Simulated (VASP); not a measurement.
A convergence study with VASP on GaSb (zinc blende): a few settings are varied, all else stays as given below, so the limit is that of these other settings. The cell's lengths are 1 % over those of the tabulated start and one atom is moved, so it is off equilibrium.

```
GaSb
1.0
    0.00000     3.08050     3.08050
    3.08050     0.00000     3.08050
    3.08050     3.08050     0.00000
Ga Sb
1 1
Direct
  0.00000   0.00000   0.00000
  0.24016   0.25984   0.25984
```

Calculation: LDA (Ceperley-Alder, Perdew-Zunger), VASP's LDA PAW potentials (set 64) (plane waves; VASP 6.6.1). The last row used: 900 eV cut-off, 6×6×6 Γ-centred mesh, Gaussian smearing of 0.050 eV, potentials Ga_d Sb_d_GW.

Unless said otherwise, spin-orbit coupling is left out, though it shifts the bands of the heavy elements here. Gaps are read on the run's mesh, which can miss a band edge. Energies of different potentials or hybrids have different zeros.

```csv
setting,E (eV/atom),pressure (GPa),gap on the mesh (eV),plane waves
"ENCUT = 520, POTCAR Ga_d Sb",-4.3024,-2.38,0.162,1591
"ENCUT = 700, POTCAR Ga_d Sb",-4.3024,-2.39,0.162,2485
"ENCUT = 900, POTCAR Ga_d Sb",-4.3024,-2.38,0.162,3647
"ENCUT = 300, POTCAR Ga Sb",-4.3065,-2.18,0.164,701
"ENCUT = 400, POTCAR Ga Sb",-4.3067,-2.18,0.164,1073
"ENCUT = 520, POTCAR Ga Sb",-4.3068,-2.18,0.164,1591
"ENCUT = 700, POTCAR Ga Sb",-4.3068,-2.18,0.164,2485
"ENCUT = 900, POTCAR Ga Sb",-4.3068,-2.18,0.164,3647
"ENCUT = 300, POTCAR Ga_h Sb",-4.0089,-38.86,0.162,701
"ENCUT = 400, POTCAR Ga_h Sb",-4.2999,-3.29,0.161,1073
"ENCUT = 520, POTCAR Ga_h Sb",-4.3016,-2.64,0.161,1591
"ENCUT = 700, POTCAR Ga_h Sb",-4.3012,-2.36,0.162,2485
"ENCUT = 900, POTCAR Ga_h Sb",-4.3011,-2.38,0.162,3647
"ENCUT = 300, POTCAR Ga_d Sb_GW",-4.3095,-2.51,0.159,701
"ENCUT = 400, POTCAR Ga_d Sb_GW",-4.3085,-2.60,0.160,1073
"ENCUT = 520, POTCAR Ga_d Sb_GW",-4.3089,-2.45,0.160,1591
"ENCUT = 700, POTCAR Ga_d Sb_GW",-4.3088,-2.45,0.160,2485
"ENCUT = 900, POTCAR Ga_d Sb_GW",-4.3088,-2.45,0.160,3647
"ENCUT = 300, POTCAR Ga_d Sb_d_GW",-4.2949,-2.95,0.160,701
"ENCUT = 400, POTCAR Ga_d Sb_d_GW",-4.3064,-2.75,0.160,1073
"ENCUT = 520, POTCAR Ga_d Sb_d_GW",-4.3073,-2.47,0.160,1591
"ENCUT = 700, POTCAR Ga_d Sb_d_GW",-4.3073,-2.45,0.160,2485
"ENCUT = 900, POTCAR Ga_d Sb_d_GW",-4.3071,-2.46,0.160,3647
```

Left out are rungs that failed or repeat a setting and relaxations that didn't move; long series are thinned to 24 rows.

The compound is GaSb in the zinc blende structure. The cell was not relaxed at this level, it is distorted from the ideal structure.
